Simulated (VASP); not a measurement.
Output of a VASP run:

**OUTCAR**
```
 ion  position               nearest neighbor table
   1  0.000  0.000  0.000-   2 3.12   2 3.12   2 3.12   2 3.12   2 3.12   2 3.12
   2  0.500  0.500  0.500-   1 3.12   1 3.12   1 3.12   1 3.12   1 3.12   1 3.12
  LATTYP: Found a face centered cubic cell.
 ALAT       =     6.2400000000
 Subroutine PRICEL returns:
 Original cell was already a primitive cell.
 Subroutine GETGRP returns: Found 48 space group operations
The static configuration has the point symmetry O_h .
The dynamic configuration has the point symmetry O_h .
 Subroutine INISYM returns: Found 48 space group operations
 Subroutine IBZKPT returns following result:
 Found     20 irreducible k-points:

 Following reciprocal coordinates:
            Coordinates               Weight
  0.000000  0.000000  0.000000      1.000000
  0.142857  0.000000  0.000000      8.000000
  0.285714  0.000000  0.000000      8.000000
  0.428571  0.000000  0.000000      8.000000
  0.142857  0.142857  0.000000      6.000000
  0.285714  0.142857  0.000000     24.000000
  0.428571  0.142857  0.000000     24.000000
 -0.428571  0.142857  0.000000     24.000000
 -0.285714  0.142857  0.000000     24.000000
 -0.142857  0.142857  0.000000     12.000000
  0.285714  0.285714  0.000000      6.000000
  0.428571  0.285714  0.000000     24.000000
 -0.428571  0.285714  0.000000     24.000000
 -0.285714  0.285714  0.000000     12.000000
  0.428571  0.428571  0.000000      6.000000
 -0.428571  0.428571  0.000000     12.000000
  0.428571  0.285714  0.142857     24.000000
 -0.428571  0.285714  0.142857     48.000000
 -0.428571  0.428571  0.142857     24.000000
 -0.285714  0.428571  0.142857     24.000000
   k-points           NKPTS =     20   k-points in BZ     NKDIM =     20   number of bands    NBANDS=     12
   number of dos      NEDOS =    301   number of ions     NIONS =      2
   total plane-waves  NPLWV =  27000
   dimension x,y,z NGX =    30 NGY =   30 NGZ =   30
   dimension x,y,z NGXF=    30 NGYF=   30 NGZF=   30
   ions per type =               1   1
   PREC   = single    normal or accurate (medium, high low for compatibility)
   ISTART =      0    job   : 0-new  1-cont  2-samecut
   ICHARG =      2    charge: 1-file 2-atom 10-const
   ISPIN  =      1    spin polarized calculation?
   LNONCOLLINEAR =      F non collinear calculations
   LSORBIT =      F    spin-orbit coupling
   INIWAV =      1    electr: 0-lowe 1-rand  2-diag
   ENCUT  =  400.0 eV  29.40 Ry    5.42 a.u.   7.20  7.20  7.20*2*pi/ulx,y,z
   NELM   =    100;   NELMIN=  2; NELMDL= -5     # of ELM steps
   EDIFF  = 0.1E-05   stopping-criterion for ELM
   LREAL  =      F    real-space projection
   NLSPLINE    = F    spline interpolate recip. space projectors
   LMAXMIX     =    4 max onsite mixed and CHGCAR
   VOSKOWN=      0    Vosko Wilk Nusair interpolation
   EDIFFG = 0.1E-04   stopping-criterion for IOM
   NSW    =      0    number of steps for IOM
   NBLOCK =      1;   KBLOCK =      1    inner block; outer block
   IBRION =     -1    ionic relax: 0-MD 1-quasi-New 2-CG
   NFREE  =      0    steps in history (QN), initial steepest desc. (CG)
   ISIF   =      2    stress and relaxation
   ISYM   =      2    0-nonsym 1-usesym 2-fastsym
   TEIN   =    0.0    initial temperature
   TEBEG  =    0.0;   TEEND  =   0.0 temperature during run
   SMASS  =  -3.00    Nose mass-parameter (am)
   PSTRESS=    0.0 pullay stress
   NELECT =      16.0000    total number of electrons
   EFERMI =   0.00;   METHOD = LEGACY
   ISMEAR =     0;   SIGMA  =   0.05  broadening in eV -4-tet -1-fermi 0-gaus
   IALGO  =     38    algorithm
   LDIAG  =      T    sub-space diagonalisation (order eigenvalues)
   IMIX   =      4    mixing-type and parameters
     AMIX     =   0.40;   BMIX     =  1.00
     AMIX_MAG =   1.60;   BMIX_MAG =  1.00
     AMIN     =   0.10
   GGA     = PE    functional components
   VOSKOWN =     0    Vosko Wilk Nusair interpolation
   LHFCALC =     F    Hartree Fock is set to
   LHFONE  =     F    Hartree Fock one center treatment
...
```

### OSZICAR
```
       N       E                     dE             d eps       ncg     rms          rms(c)
DAV:   1     0.677816720534E+02    0.67782E+02   -0.64980E+03   480   0.977E+02
DAV:   2    -0.541341196173E+01   -0.73195E+02   -0.69162E+02   572   0.198E+02
DAV:   3    -0.931281207656E+01   -0.38994E+01   -0.38709E+01   660   0.432E+01
DAV:   4    -0.949484563014E+01   -0.18203E+00   -0.18193E+00   732   0.870E+00
DAV:   5    -0.949649926347E+01   -0.16536E-02   -0.16536E-02   640   0.944E-01    0.158E+01
DAV:   6    -0.926295320391E+01    0.23355E+00   -0.47193E-01   576   0.363E+00    0.101E+01
DAV:   7    -0.926597353763E+01   -0.30203E-02   -0.33554E-01   676   0.355E+00    0.184E+00
DAV:   8    -0.926238300063E+01    0.35905E-02   -0.50141E-02   580   0.116E+00    0.400E-01
DAV:   9    -0.926262407828E+01   -0.24108E-03   -0.16443E-03   608   0.300E-01    0.143E-01
DAV:  10    -0.926297256301E+01   -0.34848E-03   -0.31858E-04   556   0.131E-01    0.200E-02
DAV:  11    -0.926299686219E+01   -0.24299E-04   -0.32996E-05   656   0.367E-02    0.260E-02
DAV:  12    -0.926299958497E+01   -0.27228E-05   -0.54846E-06   584   0.153E-02    0.733E-03
DAV:  13    -0.926299962315E+01   -0.38177E-07   -0.32463E-07   412   0.405E-03
   1 F= -.92629996E+01 E0= -.92629996E+01  d E =-.113102E-19
```

**OUTCAR**
```
------------------------ aborting loop because EDIFF is reached ----------------------------------------
  FORCE on cell =-STRESS in cart. coord.  units (eV):
  Direction    XX          YY          ZZ          XY          YZ          ZX
  --------------------------------------------------------------------------------------
  Total        0.4862650      0.4862650      0.4862650      0.0000000      0.0000000     -0.0000000
  in kB       12.8259578     12.8259578     12.8259578      0.0000000      0.0000000     -0.0000000
  external PRESSURE =      12.8259578 kB  Pullay stress =       0.0000000 kB
  volume of cell :       60.74
      direct lattice vectors                 reciprocal lattice vectors
     0.000000000  3.120000000  3.120000000    -0.160256410  0.160256410  0.160256410
     3.120000000  0.000000000  3.120000000     0.160256410 -0.160256410  0.160256410
     3.120000000  3.120000000  0.000000000     0.160256410  0.160256410 -0.160256410
 POSITION                                       TOTAL-FORCE (eV/Angst)
 -----------------------------------------------------------------------------------
      0.00000      0.00000      0.00000         0.000000     -0.000000      0.000000
      3.12000      3.12000      3.12000        -0.000000      0.000000     -0.000000
 -----------------------------------------------------------------------------------
    total drift:                               -0.000000      0.000000      0.000000
  FREE ENERGIE OF THE ION-ELECTRON SYSTEM (eV)
  ---------------------------------------------------
  free  energy   TOTEN  =        -9.2629996232 eV

  energy  without entropy=       -9.2629996232  energy(sigma->0) =       -9.26299962
```
(Selected blocks of OUTCAR.)

**POSCAR**
```
SrSe
1
    0.0000000000     3.1200000000     3.1200000000
    3.1200000000     0.0000000000     3.1200000000
    3.1200000000     3.1200000000     0.0000000000
Sr Se
1 1
Direct
  0.0000000000   0.0000000000   0.0000000000
  0.5000000000   0.5000000000   0.5000000000
```

Task: Write an INCAR and KPOINTS that could have produced this output.

Result: This is not unique; one that fits is the input of the run itself, PBE GGA, plane waves, VASP's PBE PAW potentials (set 64).

KPOINTS:
```
Automatic
0
gamma
7 7 7
```

**INCAR**
```
SYSTEM  =  SrSe
PREC  =  Single; ENCUT  =  400; LREAL  =  F
LASPH  =  T
EDIFF  =  1E-6; NELM  =  100; ALGO  =  Normal
LMAXMIX  =  4
ISMEAR  =  0; SIGMA  =  0.05
GGA  =  PE
ISIF  =  2
LWAVE  =  F; LCHARG  =  F
```

POTCAR, in this order: Sr_sv Se (PBE.64 set). Program: vasp_std.

The compound is SrSe in the rock salt structure. The cell was not relaxed at this level. The run is one of a series of settings (PREC = Single against the base run), some of them coarse on purpose.
